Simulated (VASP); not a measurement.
Computed with PBEsol GGA, VASP's PBE PAW potentials (set 64) (plane waves; VASP 6.6.1). Each cell was relaxed at this level.

**Question.** Which of these has an unstable (imaginary) mode at Γ?
A) ZrPbO3, Amm2 (38)
B) Nb2N, P-3m1 (164)
C) Li2HfN2, P-3m1 (164)
D) InSb, F-43m (216)

**Answer.** A, ZrPbO3, Amm2 (38). Its optical Γ-point modes are 71i, 73, 139, 175, 195, 196, 212, 254, 299, 504, 544, 557 cm⁻¹.
